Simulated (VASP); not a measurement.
Method: PBE GGA, VASP's PBE PAW potentials (set 64) (plane waves; VASP).

The input files of a VASP run:

### KPOINTS
```
Automatic mesh
0
G
 14 14 14
0 0 0
```

**POSCAR**
```
Ta
1
   -1.6430110000     1.6843770000     1.6550640000
    1.6430110000    -1.6843770000     1.6550640000
    1.6430110000     1.6843770000    -1.6550640000
Ta
1
Direct
  0.0000000000   0.0000000000   0.0000000000
```

INCAR:
```
SYSTEM=Ta
PREC=Accurate; ENCUT=400; LREAL=F
LASPH=T
EDIFF=1E-6; NELM=100; ALGO=Normal
LMAXMIX=6
ISMEAR=1; SIGMA=0.1
GGA=PE
ISIF=2
LWAVE=F; LCHARG=F
```

POTCAR, in this order: Ta_pv (PBE.64 set). Program: vasp_std.

Output

**OSZICAR**
```
       N       E                     dE             d eps       ncg     rms          rms(c)
DAV:   1     0.365746499428E+02    0.36575E+02   -0.57778E+03  7720   0.955E+02
DAV:   2    -0.116937364068E+02   -0.48268E+02   -0.47528E+02  9700   0.217E+02
DAV:   3    -0.122830211951E+02   -0.58928E+00   -0.56951E+00  8822   0.242E+01
DAV:   4    -0.122867600326E+02   -0.37388E-02   -0.37289E-02  8684   0.161E+00
DAV:   5    -0.122867886770E+02   -0.28644E-04   -0.28643E-04  8605   0.116E-01    0.132E+01
DAV:   6    -0.119251286386E+02    0.36166E+00   -0.41394E-01  7971   0.781E+00    0.638E+00
DAV:   7    -0.118181635931E+02    0.10697E+00   -0.32891E-01  8099   0.659E+00    0.393E-01
DAV:   8    -0.118168233966E+02    0.13402E-02   -0.22931E-03  8512   0.603E-01    0.587E-02
DAV:   9    -0.118168492925E+02   -0.25896E-04   -0.33706E-05  8990   0.724E-02    0.333E-02
DAV:  10    -0.118168436409E+02    0.56515E-05   -0.36894E-06  8172   0.282E-02    0.602E-03
DAV:  11    -0.118168443291E+02   -0.68816E-06   -0.90898E-08  4030   0.463E-03
   1 F= -.11816844E+02 E0= -.11817080E+02  d E =0.708395E-03
```

File OUTCAR:
```
------------------------ aborting loop because EDIFF is reached ----------------------------------------
  FORCE on cell =-STRESS in cart. coord.  units (eV):
  Direction    XX          YY          ZZ          XY          YZ          ZX
  --------------------------------------------------------------------------------------
  Total        0.1094966     -0.2792882      0.0426408      0.0000000      0.0000000     -0.0000000
  in kB        9.5753924    -24.4235357      3.7289024      0.0000000      0.0000000     -0.0000000
  external PRESSURE =      -3.7064136 kB  Pullay stress =       0.0000000 kB
  volume of cell :       18.32
      direct lattice vectors                 reciprocal lattice vectors
    -1.643011000  1.684377000  1.655064000     0.000000000  0.296845659  0.302103121
     1.643011000 -1.684377000  1.655064000     0.304319326  0.000000000  0.302103121
     1.643011000  1.684377000 -1.655064000     0.304319326  0.296845659  0.000000000
 POSITION                                       TOTAL-FORCE (eV/Angst)
 -----------------------------------------------------------------------------------
      0.00000      0.00000      0.00000         0.000000      0.000000      0.000000
 -----------------------------------------------------------------------------------
    total drift:                                0.000000     -0.000000      0.000000
  FREE ENERGIE OF THE ION-ELECTRON SYSTEM (eV)
  ---------------------------------------------------
  free  energy   TOTEN  =       -11.8168443291 eV

  energy  without entropy=      -11.8175527243  energy(sigma->0) =      -11.81708046
```
(Selected blocks of OUTCAR.)

The compound is Ta in the bcc structure. The cell was not relaxed at this level, and the lattice is strained from cubic to body-centred orthorhombic (Immm).
